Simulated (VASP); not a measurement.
# Te2W in VASP: single point with PBEsol

Aim: the single point of Te2W with PBEsol.

Program: VASP 6.6.1. These are calculated values, not measurements. Logs are shortened: lines on timing, memory, paths and dates and some standing lists are left out, and cuts for length are marked.

### 1 Starting point

The cell holds a slab with vacuum, 3 atoms: a = 3.411 Å, b = 3.411 Å, c = 25.320 Å, α = 90.00°, β = 90.00°, γ = 120.00°.

The cell was built by a generator and needn't be a form met in nature.

### 2 Single point, PBEsol

The input, INCAR:

```
ALGO = Normal
DIPOL = 0.5 0.5 0.370
EDIFF = 1E-7
ENCUT = 520
GGA = PS
IDIPOL = 3
ISIF = 2
ISMEAR = 0
LASPH = True
LCHARG = True
LDIPOL = True
LELF = True
LREAL = False
LVACPOTAV = True
LVHAR = True
LWAVE = False
NBANDS = 20
NELM = 100
PREC = Accurate
SIGMA = 0.04
```

The input, KPOINTS:

```
k-points
0
Gamma
  12 12 1
```

The input, POSCAR:

```
Te2W
1.0
    3.4112733953      0.0000000000      0.0000000000
   -1.7056366976      2.9542494195      0.0000000000
    0.0000000000      0.0000000000     25.3200000000
Te W
2 1
Direct
    0.6666666667      0.3333333333      0.2968080505
    0.6666666667      0.3333333333      0.4422085342
    0.3333333333      0.6666666667      0.3695732991
```

Potentials or basis: VASP PAW PBE potentials, release 64 (Te, W_sv).

On the command line:

```
cat potpaw_PBE.64/Te/POTCAR potpaw_PBE.64/W_sv/POTCAR > POTCAR
mpirun -np 1 vasp_std > vasp.out
```

OUTCAR:

```text
EDIFF = 1E-7
   ENCUT = 520
   GGA = PS
   ISIF = 2
   ISMEAR = 0
   LASPH = True
   LREAL = False
   NELM = 100
   PREC = Accurate

 ion  position               nearest neighbor table
   1  0.667  0.333  0.297-   3 2.70   3 2.70   3 2.70   2 3.68
   2  0.667  0.333  0.442-   3 2.69   3 2.69   3 2.69   1 3.68
   3  0.333  0.667  0.370-   2 2.69   2 2.69   2 2.69   1 2.70   1 2.70   1 2.70

  LATTYP: Found a hexagonal cell.
 ALAT       =     3.4112733953
 C/A-ratio  =     7.4224481787

  Lattice vectors:

 A1 = (   3.4112733953,   0.0000000000,   0.0000000000)
 A2 = (  -1.7056366976,   2.9542494195,   0.0000000000)
 A3 = (   0.0000000000,   0.0000000000,  25.3200000000)

Analysis of symmetry for initial positions (statically):
=====================================================================
 Subroutine PRICEL returns:
 Original cell was already a primitive cell.

 Routine SETGRP: Setting up the symmetry group for a
 hexagonal supercell.

 Subroutine GETGRP returns: Found  6 space group operations
 (whereof  6 operations were pure point group operations)
 out of a pool of 24 trial point group operations.

The static configuration has the point symmetry C_3v.

Analysis of symmetry for dynamics (positions and initial velocities):
=====================================================================
 Subroutine PRICEL returns:
 Original cell was already a primitive cell.

 Routine SETGRP: Setting up the symmetry group for a
 hexagonal supercell.

 Subroutine GETGRP returns: Found  6 space group operations
 (whereof  6 operations were pure point group operations)
 out of a pool of 24 trial point group operations.

The dynamic configuration has the point symmetry C_3v.

 Subroutine INISYM returns: Found  6 space group operations
 (whereof  6 operations are pure point group operations),
 and found     1 'primitive' translations

----------------------------------------------------------------------------------------

                                     Primitive cell

  volume of cell :     255.1687

  direct lattice vectors                    reciprocal lattice vectors
     3.411273395  0.000000000  0.000000000     0.293145663  0.169247727  0.000000000
    -1.705636698  2.954249419  0.000000000     0.000000000  0.338495455  0.000000000
     0.000000000  0.000000000 25.320000000     0.000000000  0.000000000  0.039494471

  length of vectors
     3.411273395  3.411273395 25.320000000     0.338495455  0.338495455  0.039494471

  position of ions in fractional coordinates (direct lattice)
     0.666666667  0.333333333  0.296808050
     0.666666667  0.333333333  0.442208534
     0.333333333  0.666666667  0.369573299

  ion indices of the primitive-cell ions
   primitive index   ion index
                 1           1
                 2           2
                 3           3

----------------------------------------------------------------------------------------

 KPOINTS: k-points

Automatic generation of k-mesh.
 Grid dimensions read from file:
 generate k-points for:   12   12    1

 Generating k-lattice:

  Cartesian coordinates                     Fractional coordinates (reciprocal lattice)
     0.024428805  0.014103977  0.000000000     0.083333333  0.000000000  0.000000000
     0.000000000  0.028207955  0.000000000     0.000000000  0.083333333  0.000000000
     0.000000000  0.000000000  0.039494471     0.000000000  0.000000000  1.000000000

  Length of vectors
     0.028207955  0.028207955  0.039494471

  Shift w.r.t. Gamma in fractional coordinates (k-lattice)
     0.000000000  0.000000000  0.000000000

 Subroutine IBZKPT returns following result:
 ===========================================

 Found     19 irreducible k-points:

 Following reciprocal coordinates:
            Coordinates               Weight
  0.000000  0.000000  0.000000      1.000000
  0.083333  0.000000  0.000000      6.000000
  0.166667  0.000000  0.000000      6.000000
  0.250000 -0.000000  0.000000      6.000000
  0.333333  0.000000  0.000000      6.000000
  0.416667 -0.000000  0.000000      6.000000
[... 11 lines left out ...]
  0.333333  0.250000  0.000000     12.000000
  0.333333  0.333333  0.000000      2.000000
   k-points           NKPTS =     19   k-points in BZ     NKDIM =     19   number of bands    NBANDS=     20
   number of dos      NEDOS =    301   number of ions     NIONS =      3
   total plane-waves  NPLWV = 150528
   dimension x,y,z NGX =    28 NGY =   28 NGZ =  192
   dimension x,y,z NGXF=    56 NGYF=   56 NGZF=  384
   ions per type =               2   1
   NGX,Y,Z   is equivalent  to a cutoff of  13.65, 13.65, 12.61 a.u.
   NGXF,Y,Z  is equivalent  to a cutoff of  27.29, 27.29, 25.21 a.u.
 SYSTEM =  unknown system
   PREC   = accura    normal or accurate (medium, high low for compatibility)
   ISTART =      0    job   : 0-new  1-cont  2-samecut
   ICHARG =      2    charge: 1-file 2-atom 10-const
   ISPIN  =      1    spin polarized calculation?
   LNONCOLLINEAR =      F non collinear calculations
   LSORBIT =      F    spin-orbit coupling
   LASPH  =      T    aspherical Exc in radial PAW
   ENCUT  =  520.0 eV  38.22 Ry    6.18 a.u.   6.34  6.34 47.08*2*pi/ulx,y,z
   NELM   =    100;   NELMIN=  2; NELMDL= -5     # of ELM steps
   EDIFF  = 0.1E-06   stopping-criterion for ELM
   LREAL  =      F    real-space projection
   EDIFFG = 0.1E-05   stopping-criterion for IOM
   NSW    =      0    number of steps for IOM
   IBRION =     -1    ionic relax: 0-MD 1-quasi-New 2-CG
   NFREE  =      0    steps in history (QN), initial steepest desc. (CG)
   ISIF   =      2    stress and relaxation
   ISYM   =      2    0-nonsym 1-usesym 2-fastsym
   POTIM  = 0.5000    time-step for ionic-motion
   TEBEG  =    0.0;   TEEND  =   0.0 temperature during run
   PSTRESS=    0.0 pullay stress
   NELECT =      26.0000    total number of electrons
   NUPDOWN=      -1.0000    fix difference up-down
   EMIN   =  10.00;   EMAX   =-10.00  energy-range for DOS
   EFERMI =   0.00;   METHOD = LEGACY
   ISMEAR =     0;   SIGMA  =   0.04  broadening in eV -4-tet -1-fermi 0-gaus
   EFERMI_NEDOS =   21; number of points for ismear=-14 and -15
   IALGO  =     38    algorithm
   IMIX   =      4    mixing-type and parameters
     AMIX     =   0.40;   BMIX     =  1.00
     AMIX_MAG =   1.60;   BMIX_MAG =  1.00
  volume/ion in A,a.u.               =      85.06       573.99
  Fermi-wavevector in a.u.,A,eV,Ry     =   0.764640  1.444959  7.954970  0.584674
  Thomas-Fermi vector in A             =   1.864586
   LORBIT       =      0    0 simple, 1 ext, 2 COOP (PROOUT), +10 PAW based schemes
   GGA     = PS    functional components
   LHFCALC =     F    Hartree Fock is set to
   AEXX    =    0.0000 exact exchange contribution
   IVDW    =     0    specifies the selected vdW correction
   LEPSILON=     F    determine dielectric tensor
   LRPA    =     F    only Hartree local field effects (RPA)
 non-spin polarized calculation
 Gauss-broadening in eV      SIGMA  =   0.04
  energy-cutoff  :      520.00
  volume of cell :      255.17
 maximum number of plane-waves:      6919
 NGX is ok and might be reduce to    28
   NGX = 13   NGY = 13   NGZ = 95

 number of electron      25.9999999 magnetization

 dipolmoment           0.000000      0.000000      0.000230 electrons x Angstroem

 Free energy of the ion-electron system (eV)
  ---------------------------------------------------
  ext. energy  EPLUGINS =         0.00000000
  ---------------------------------------------------
  free energy    TOTEN  =       -20.98890599 eV

  energy without entropy =      -20.98890599  energy(sigma->0) =      -20.98890599

 E-fermi :  -0.8162     XC(G=0):  -3.4670

 val. band max:       -1.0253404606   @ k =   0.3333   0.3333   0.0000
 cond. band min:       0.2483095462   @ k =   0.1667   0.1667   0.0000
 fundamental gap:      1.2736500068
 Fermi energy:        -0.8161964233

 k-point     1 :       0.0000    0.0000    0.0000
  band No.  band energies     occupation
      1     -74.7571      2.00000
      2     -39.0609      2.00000
      3     -38.9059      2.00000
      4     -38.9059      2.00000
      5     -14.5151      2.00000
      6     -13.3527      2.00000
[... 12 lines left out ...]
     19       3.2801      0.00000
     20       3.8186      0.00000

 k-point     2 :       0.0833    0.0000    0.0000
  band No.  band energies     occupation
      1     -74.7567      2.00000
      2     -39.0587      2.00000
      3     -38.9165      2.00000
      4     -38.9084      2.00000
      5     -14.3985      2.00000
      6     -13.2738      2.00000
[... 12 lines left out ...]
     19       3.4123      0.00000
     20       3.9540      0.00000

 k-point     3 :       0.1667    0.0000    0.0000
  band No.  band energies     occupation
      1     -74.7556      2.00000
      2     -39.0529      2.00000
      3     -38.9453      2.00000
      4     -38.9152      2.00000
      5     -14.0579      2.00000
      6     -13.0435      2.00000
[... 12 lines left out ...]
     19       3.7894      0.00000
     20       4.3012      0.00000

 k-point     4 :       0.2500   -0.0000    0.0000
  band No.  band energies     occupation
      1     -74.7541      2.00000
      2     -39.0449      2.00000
      3     -38.9843      2.00000
      4     -38.9246      2.00000
      5     -13.5231      2.00000
      6     -12.6847      2.00000
[... 12 lines left out ...]
     19       4.3722      0.00000
     20       4.8301      0.00000

 k-point     5 :       0.3333    0.0000    0.0000
  band No.  band energies     occupation
      1     -74.7526      2.00000
      2     -39.0369      2.00000
      3     -39.0231      2.00000
      4     -38.9339      2.00000
      5     -12.8604      2.00000
      6     -12.2514      2.00000
[... 12 lines left out ...]
     19       4.8003      0.00000
     20       4.8769      0.00000

 k-point     6 :       0.4167   -0.0000    0.0000
  band No.  band energies     occupation
      1     -74.7515      2.00000
      2     -39.0512      2.00000
      3     -39.0311      2.00000
      4     -38.9407      2.00000
      5     -12.2218      2.00000
      6     -11.8583      2.00000
[... 12 lines left out ...]
     19       4.7295      0.00000
     20       5.1253      0.00000

 k-point     7 :       0.5000   -0.0000    0.0000
  band No.  band energies     occupation
      1     -74.7511      2.00000
      2     -39.0615      2.00000
      3     -39.0289      2.00000
      4     -38.9431      2.00000
      5     -11.9260      2.00000
      6     -11.6893      2.00000
[... 12 lines left out ...]
     19       4.7195      0.00000
     20       5.4636      0.00000
[... 162 lines left out ...]
 k-point    15 :       0.3333    0.1667    0.0000
  band No.  band energies     occupation
      1     -74.7511      2.00000
      2     -39.0420      2.00000
      3     -39.0289      2.00000
      4     -38.9630      2.00000
      5     -12.0073      2.00000
      6     -11.7110      2.00000
[... 12 lines left out ...]
     19       5.6541      0.00000
     20       5.8012      0.00000

 k-point    16 :       0.4167    0.1667    0.0000
  band No.  band energies     occupation
      1     -74.7507      2.00000
      2     -39.0488      2.00000
      3     -39.0271      2.00000
      4     -38.9673      2.00000
      5     -11.7428      2.00000
      6     -11.5565      2.00000
[... 12 lines left out ...]
     19       5.8046      0.00000
     20       5.8875      0.00000

 k-point    17 :       0.2500    0.2500    0.0000
  band No.  band energies     occupation
      1     -74.7511      2.00000
      2     -39.0328      2.00000
      3     -39.0289      2.00000
      4     -38.9724      2.00000
      5     -12.0328      2.00000
      6     -11.7181      2.00000
[... 12 lines left out ...]
     19       5.3010      0.00000
     20       5.9283      0.00000

 k-point    18 :       0.3333    0.2500    0.0000
  band No.  band energies     occupation
      1     -74.7505      2.00000
      2     -39.0347      2.00000
      3     -39.0260      2.00000
      4     -38.9880      2.00000
      5     -11.6373      2.00000
      6     -11.4765      2.00000
[... 12 lines left out ...]
     19       4.8142      0.00000
     20       6.0017      0.00000

 k-point    19 :       0.3333    0.3333    0.0000
  band No.  band energies     occupation
      1     -74.7503      2.00000
      2     -39.0249      2.00000
      3     -39.0224      2.00000
      4     -39.0068      2.00000
      5     -11.4929      2.00000
      6     -11.3839      2.00000
[... 12 lines left out ...]
     19       4.2466      0.00000
     20       6.0306      0.00000

------------------------ aborting loop because EDIFF is reached ----------------------------------------

 vacuum level on the upper side and lower side of the slab       (xc-potential included)        -0.125        -0.130

  FORCE on cell =-STRESS in cart. coord.  units (eV):
  Direction    XX          YY          ZZ          XY          YZ          ZX
  --------------------------------------------------------------------------------------
  -------------------------------------------------------------------------------------
  Total        2.0872531      2.0872531      0.4282759      0.0000000      0.0000000      0.0000000
  in kB       13.1056423     13.1056423      2.6890995      0.0000000      0.0000000      0.0000000
  external PRESSURE =       9.6334614 kB  Pullay stress =       0.0000000 kB

 VOLUME and BASIS-vectors are now :
 -----------------------------------------------------------------------------
  energy-cutoff  :      520.00
  volume of cell :      255.17
      direct lattice vectors                 reciprocal lattice vectors
     3.411273395  0.000000000  0.000000000     0.293145663  0.169247727  0.000000000
    -1.705636698  2.954249419  0.000000000     0.000000000  0.338495455  0.000000000
     0.000000000  0.000000000 25.320000000     0.000000000  0.000000000  0.039494471

 POSITION                                       TOTAL-FORCE (eV/Angst)
 -----------------------------------------------------------------------------------
      1.70564      0.98475      7.51518        -0.000000      0.000000     -0.099321
      1.70564      0.98475     11.19672        -0.000000      0.000000      0.140786
     -0.00000      1.96950      9.35760         0.000000     -0.000000     -0.041465
 -----------------------------------------------------------------------------------
    total drift:                                0.000000     -0.000000     -0.000184

  FREE ENERGIE OF THE ION-ELECTRON SYSTEM (eV)
  ---------------------------------------------------
  free  energy   TOTEN  =       -20.9889059896 eV

  energy  without entropy=      -20.9889059896  energy(sigma->0) =      -20.98890599

 vacuum level on the upper side and lower side of the slab         3.667         3.663
```

Run time: 3.7 min. Hardware: 1 thread of Intel Xeon Platinum 8259CL at 2.50GHz (Skylake/Cascade Lake), shared host; peak memory 0.43 GiB.

Results:

* Free energy: -20.9889 eV
* Largest force: 0.141 eV/Å
* Band gap on the k mesh: 1.27 eV, indirect (least direct gap 1.51 eV)
* Ionisation potential of the upper face: 4.69 eV

Forces on the atoms (eV/Å):
```
Te   0.000  0.000 -0.099
Te   0.000  0.000  0.141
W    0.000  0.000 -0.041
```

Caveat: the PAW data sets were made with another functional, which shifts forces and pressure a little; spin-orbit coupling is left out, which moves the levels of the heavy elements.
